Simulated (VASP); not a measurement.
Input:

```
CELL_PARAMETERS angstrom
      1.32898    -2.31342     0.00000
      1.32898     2.31342     0.00000
      0.00000     0.00000     4.82907
ATOMIC_POSITIONS crystal
  Zn 0.33333 0.66667 0.25000
  Zn 0.66667 0.33333 0.75000
```

The numbers are results of PBE GGA, VASP's PBE PAW potentials (set 64) (plane waves; VASP), not measurements. Settings: 480 eV cut-off, 14×14×8 Γ-centred mesh, first-order Methfessel-Paxton smearing of 0.10 eV, potentials Zn.

Q: What does the run give for the energy per atom (σ→0), pressure, band gap (on the k-mesh) with the smallest direct gap where there is one?

A: 
* **band gap (on the k-mesh)**: none (metal, semimetal or under 0.01 eV)
* **energy per atom (σ→0)**: -1.105 eV/atom
* **pressure**: 1.32 GPa

Total energies compare only between runs with the same potentials, cut-off and functional.

The compound is Zn in the hcp structure. This cell was strained or had an atom moved on purpose.
